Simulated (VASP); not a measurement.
# ZnMoSeSBr2 in VASP: single point with PBE+D3(BJ)

Aim: the single point of ZnMoSeSBr2 with PBE+D3(BJ).

Program: VASP 6.6.1. These are calculated values, not measurements. Logs are shortened: lines on timing, memory, paths and dates and some standing lists are left out, and cuts for length are marked.

## Step 1: The cell of the first run

The cell holds a slab with vacuum, 6 atoms: a = 3.414 Å, b = 3.414 Å, c = 49.770 Å, α = 90.00°, β = 90.00°, γ = 120.00°.

## Step 2: Single point, PBE+D3(BJ)

File INCAR:

```
PREC = Accurate ; ENCUT = 520
EDIFF = 1E-6 ; ISMEAR = -1
SIGMA = 0.05 ; LREAL = F
LASPH = T ; NELM = 60
ALGO = Normal ; ISIF = 2
LWAVE = F ; LCHARG = F
LDIPOL = T ; IDIPOL = 3
DIPOL = 0.5 0.5 0.498 ; GGA = PE
IVDW = 12 ; NBANDS = 35
```

File KPOINTS:

```
regular mesh
0
Gamma
  12 12 1
```

File POSCAR:

```
ZnMoSeSBr2
1.0
    3.4141573235      0.0000000000      0.0000000000
   -1.7070786618      2.9567469747      0.0000000000
    0.0000000000      0.0000000000     49.7697041480
Br Zn Se Mo S
2 1 1 1 1
Direct
    0.6666666667      0.3333333333      0.4007970814
    0.3333333333      0.6666666667      0.4656699788
    0.0000000000      0.0000000000      0.4332619111
    0.0000000000      0.0000000000      0.5299471003
    0.3333333333      0.6666666667      0.5629503160
    0.0000000000      0.0000000000      0.5925499735
```

Potentials or basis: VASP PAW PBE potentials, release 64 (Br, Zn, Se, Mo_sv, S).

On the command line:

```bash
$ cat potpaw_PBE.64/Br/POTCAR potpaw_PBE.64/Zn/POTCAR potpaw_PBE.64/Se/POTCAR potpaw_PBE.64/Mo_sv/POTCAR potpaw_PBE.64/S/POTCAR > POTCAR
$ mpirun -np 1 vasp_std > vasp.out
```

OUTCAR:

```text
PREC = Accurate
   ENCUT = 520
   EDIFF = 1E-6
   ISMEAR = -1
   LREAL = F
   LASPH = T
   NELM = 60
   ISIF = 2
   GGA = PE
   IVDW = 12
 IVDW          = 12

 ion  position               nearest neighbor table
   1  0.667  0.333  0.401-   3 2.55   3 2.55   3 2.55
   2  0.333  0.667  0.466-   3 2.55   3 2.55   3 2.55
   3  0.000  0.000  0.433-   2 2.55   2 2.55   2 2.55   1 2.55   1 2.55   1 2.55
   4  0.000  0.000  0.530-   5 2.57   5 2.57   5 2.57
   5  0.333  0.667  0.563-   6 2.46   6 2.46   6 2.46   4 2.57   4 2.57   4 2.57
   6  0.000  0.000  0.593-   5 2.46   5 2.46   5 2.46

  LATTYP: Found a hexagonal cell.
 ALAT       =     3.4141573235
 C/A-ratio  =    14.5774489668

  Lattice vectors:

 A1 = (   3.4141573235,   0.0000000000,   0.0000000000)
 A2 = (  -1.7070786618,   2.9567469747,   0.0000000000)
 A3 = (   0.0000000000,   0.0000000000,  49.7697041480)

Analysis of symmetry for initial positions (statically):
=====================================================================
 Subroutine PRICEL returns:
 Original cell was already a primitive cell.

 Routine SETGRP: Setting up the symmetry group for a
 hexagonal supercell.

 Subroutine GETGRP returns: Found  6 space group operations
 (whereof  6 operations were pure point group operations)
 out of a pool of 24 trial point group operations.

The static configuration has the point symmetry C_3v.

Analysis of symmetry for dynamics (positions and initial velocities):
=====================================================================
 Subroutine PRICEL returns:
 Original cell was already a primitive cell.

 Routine SETGRP: Setting up the symmetry group for a
 hexagonal supercell.

 Subroutine GETGRP returns: Found  6 space group operations
 (whereof  6 operations were pure point group operations)
 out of a pool of 24 trial point group operations.

The dynamic configuration has the point symmetry C_3v.

 Subroutine INISYM returns: Found  6 space group operations
 (whereof  6 operations are pure point group operations),
 and found     1 'primitive' translations

----------------------------------------------------------------------------------------

                                     Primitive cell

  volume of cell :     502.4152

  direct lattice vectors                    reciprocal lattice vectors
     3.414157324  0.000000000  0.000000000     0.292898043  0.169104764  0.000000000
    -1.707078662  2.956746975  0.000000000     0.000000000  0.338209528  0.000000000
     0.000000000  0.000000000 49.769704148     0.000000000  0.000000000  0.020092545

  length of vectors
     3.414157324  3.414157324 49.769704148     0.338209528  0.338209528  0.020092545

  position of ions in fractional coordinates (direct lattice)
     0.666666667  0.333333333  0.400797081
     0.333333333  0.666666667  0.465669979
     0.000000000  0.000000000  0.433261911
     0.000000000  0.000000000  0.529947100
     0.333333333  0.666666667  0.562950316
     0.000000000  0.000000000  0.592549973

  ion indices of the primitive-cell ions
   primitive index   ion index
                 1           1
                 2           2
                 3           3
                 4           4
                 5           5
                 6           6

----------------------------------------------------------------------------------------

 KPOINTS: regular mesh

Automatic generation of k-mesh.
 Grid dimensions read from file:
 generate k-points for:   12   12    1

 Generating k-lattice:

  Cartesian coordinates                     Fractional coordinates (reciprocal lattice)
     0.024408170  0.014092064  0.000000000     0.083333333 -0.000000000  0.000000000
     0.000000000  0.028184127  0.000000000     0.000000000  0.083333333  0.000000000
     0.000000000  0.000000000  0.020092545     0.000000000  0.000000000  1.000000000

  Length of vectors
     0.028184127  0.028184127  0.020092545

  Shift w.r.t. Gamma in fractional coordinates (k-lattice)
     0.000000000  0.000000000  0.000000000

 Subroutine IBZKPT returns following result:
 ===========================================

 Found     19 irreducible k-points:

 Following reciprocal coordinates:
            Coordinates               Weight
  0.000000  0.000000  0.000000      1.000000
  0.083333 -0.000000  0.000000      6.000000
  0.166667 -0.000000  0.000000      6.000000
  0.250000  0.000000  0.000000      6.000000
  0.333333  0.000000  0.000000      6.000000
  0.416667 -0.000000  0.000000      6.000000
[... 11 lines left out ...]
  0.333333  0.250000  0.000000     12.000000
  0.333333  0.333333  0.000000      2.000000
   k-points           NKPTS =     19   k-points in BZ     NKDIM =     19   number of bands    NBANDS=     35
   number of dos      NEDOS =    301   number of ions     NIONS =      6
   total plane-waves  NPLWV = 296352
   dimension x,y,z NGX =    28 NGY =   28 NGZ =  378
   dimension x,y,z NGXF=    56 NGYF=   56 NGZF=  756
   ions per type =               2   1   1   1   1
   NGX,Y,Z   is equivalent  to a cutoff of  13.63, 13.63, 12.63 a.u.
   NGXF,Y,Z  is equivalent  to a cutoff of  27.27, 27.27, 25.25 a.u.
 SYSTEM =  unknown system
   PREC   = accura    normal or accurate (medium, high low for compatibility)
   ISTART =      0    job   : 0-new  1-cont  2-samecut
   ICHARG =      2    charge: 1-file 2-atom 10-const
   ISPIN  =      1    spin polarized calculation?
   LNONCOLLINEAR =      F non collinear calculations
   LSORBIT =      F    spin-orbit coupling
   LASPH  =      T    aspherical Exc in radial PAW
   ENCUT  =  520.0 eV  38.22 Ry    6.18 a.u.   6.35  6.35 92.54*2*pi/ulx,y,z
   NELM   =     60;   NELMIN=  2; NELMDL= -5     # of ELM steps
   EDIFF  = 0.1E-05   stopping-criterion for ELM
   LREAL  =      F    real-space projection
   EDIFFG = 0.1E-04   stopping-criterion for IOM
   NSW    =      0    number of steps for IOM
   IBRION =     -1    ionic relax: 0-MD 1-quasi-New 2-CG
   NFREE  =      0    steps in history (QN), initial steepest desc. (CG)
   ISIF   =      2    stress and relaxation
   ISYM   =      2    0-nonsym 1-usesym 2-fastsym
   POTIM  = 0.5000    time-step for ionic-motion
   TEBEG  =    0.0;   TEEND  =   0.0 temperature during run
   PSTRESS=    0.0 pullay stress
   NELECT =      52.0000    total number of electrons
   NUPDOWN=      -1.0000    fix difference up-down
   EMIN   =  10.00;   EMAX   =-10.00  energy-range for DOS
   EFERMI =   0.00;   METHOD = LEGACY
   ISMEAR =    -1;   SIGMA  =   0.05  broadening in eV -4-tet -1-fermi 0-gaus
   EFERMI_NEDOS =   21; number of points for ismear=-14 and -15
   IALGO  =     38    algorithm
   IMIX   =      4    mixing-type and parameters
     AMIX     =   0.40;   BMIX     =  1.00
     AMIX_MAG =   1.60;   BMIX_MAG =  1.00
  volume/ion in A,a.u.               =      83.74       565.08
  Fermi-wavevector in a.u.,A,eV,Ry     =   0.768638  1.452515  8.038376  0.590804
  Thomas-Fermi vector in A             =   1.869454
   LORBIT       =      0    0 simple, 1 ext, 2 COOP (PROOUT), +10 PAW based schemes
   GGA     = PE    functional components
   LHFCALC =     F    Hartree Fock is set to
   AEXX    =    0.0000 exact exchange contribution
   IVDW    =    12    specifies the selected vdW correction
   LEPSILON=     F    determine dielectric tensor
   LRPA    =     F    only Hartree local field effects (RPA)
 non-spin polarized calculation
  energy-cutoff  :      520.00
  volume of cell :      502.42
 maximum number of plane-waves:     13611
 NGX is ok and might be reduce to    28
   NGX = 13   NGY = 13   NGZ =185

 number of electron      51.9999998 magnetization

 dipolmoment           0.000000      0.000000      0.045905 electrons x Angstroem

 Free energy of the ion-electron system (eV)
  ---------------------------------------------------
  ext. energy  EPLUGINS =         0.00000000
  ---------------------------------------------------
  free energy    TOTEN  =       -26.96048067 eV

  energy without entropy =      -26.96040409  energy(sigma->0) =      -26.96044238

 E-fermi :  -2.5106     XC(G=0):  -2.7653

 val. band max:       -2.7881781946   @ k =   0.0000   0.0000   0.0000
 cond. band min:      -2.2299919507   @ k =   0.3333   0.3333   0.0000
 fundamental gap:      0.5581862439
 Fermi energy:        -2.5105910641

 k-point     1 :       0.0000    0.0000    0.0000
  band No.  band energies     occupation
      1     -64.2005      2.00000
      2     -38.2524      2.00000
      3     -38.2188      2.00000
      4     -38.2188      2.00000
      5     -19.4167      2.00000
      6     -18.8048      2.00000
[... 27 lines left out ...]
     34       2.1171      0.00000
     35       2.2295      0.00000

 k-point     2 :       0.0833   -0.0000    0.0000
  band No.  band energies     occupation
      1     -64.1995      2.00000
      2     -38.2500      2.00000
      3     -38.2311      2.00000
      4     -38.2217      2.00000
      5     -19.3526      2.00000
      6     -18.7592      2.00000
[... 27 lines left out ...]
     34       2.3295      0.00000
     35       2.5468      0.00000

 k-point     3 :       0.1667   -0.0000    0.0000
  band No.  band energies     occupation
      1     -64.1968      2.00000
      2     -38.2646      2.00000
      3     -38.2435      2.00000
      4     -38.2294      2.00000
      5     -19.1693      2.00000
      6     -18.6314      2.00000
[... 27 lines left out ...]
     34       2.8393      0.00000
     35       2.9245      0.00000
[... 533 lines left out ...]
 k-point    18 :       0.3333    0.2500    0.0000
  band No.  band energies     occupation
      1     -64.1846      2.00000
      2     -38.3693      2.00000
      3     -38.3122      2.00000
      4     -38.2132      2.00000
      5     -18.0828      2.00000
      6     -18.0044      2.00000
[... 27 lines left out ...]
     34       3.4790      0.00000
     35       4.5310      0.00000

 k-point    19 :       0.3333    0.3333    0.0000
  band No.  band energies     occupation
      1     -64.1841      2.00000
      2     -38.3574      2.00000
      3     -38.3316      2.00000
      4     -38.2120      2.00000
      5     -18.0276      2.00000
      6     -17.9814      2.00000
[... 27 lines left out ...]
     34       3.5047      0.00000
     35       4.2744      0.00000

------------------------ aborting loop because EDIFF is reached ----------------------------------------

 vacuum level on the upper side and lower side of the slab       (xc-potential included)         0.305        -0.485

 Edisp (eV)   -1.88808

 E8    (eV) :    -0.8070

  FORCE on cell =-STRESS in cart. coord.  units (eV):
  Direction    XX          YY          ZZ          XY          YZ          ZX
  --------------------------------------------------------------------------------------
  -------------------------------------------------------------------------------------
  Total       0.07294     0.07294     0.09346    -0.00000     0.00000    -0.00000
  in kB       0.23261     0.23261     0.29803    -0.00000     0.00000    -0.00000
  external pressure =        0.25 kB  Pullay stress =        0.00 kB

 VOLUME and BASIS-vectors are now :
 -----------------------------------------------------------------------------
  energy-cutoff  :      520.00
  volume of cell :      502.42
      direct lattice vectors                 reciprocal lattice vectors
     3.414157324  0.000000000  0.000000000     0.292898043  0.169104764  0.000000000
    -1.707078662  2.956746975  0.000000000     0.000000000  0.338209528  0.000000000
     0.000000000  0.000000000 49.769704148     0.000000000  0.000000000  0.020092545

 POSITION                                       TOTAL-FORCE (eV/Angst)
 -----------------------------------------------------------------------------------
      1.70708      0.98558     19.94755         0.000000      0.000000     -0.023130
     -0.00000      1.97116     23.17626         0.000000      0.000000      0.021854
      0.00000      0.00000     21.56332         0.000000     -0.000000      0.001202
      0.00000      0.00000     26.37531         0.000000     -0.000000     -0.028950
     -0.00000      1.97116     28.01787        -0.000000      0.000000      0.035062
      0.00000      0.00000     29.49104         0.000000      0.000000     -0.006037
 -----------------------------------------------------------------------------------
    total drift:                                0.000000     -0.000000      0.000322

  FREE ENERGIE OF THE ION-ELECTRON SYSTEM (eV)
  ---------------------------------------------------
  free  energy   TOTEN  =       -28.8485590260 eV

  energy  without entropy=      -28.8484824426  energy(sigma->0) =      -28.84852073

 vacuum level on the upper side and lower side of the slab         2.818         2.012
```

Wall time 23 min (1 thread of Intel Xeon Platinum 8375C at 2.90GHz (Ice Lake), shared host); peak memory 0.89 GiB.

What came out:

* Free energy: -28.8486 eV
* Largest force: 0.035 eV/Å
* Band gap on the k mesh: 0.56 eV (least direct gap 1.13 eV)
* Dispersion energy per atom: -0.315 eV

Forces in eV/Å, atoms in the order of the input:
```
Br   0.000  0.000 -0.023
Br   0.000  0.000  0.022
Zn   0.000  0.000  0.001
Se   0.000  0.000 -0.029
Mo   0.000  0.000  0.035
S    0.000  0.000 -0.006
```
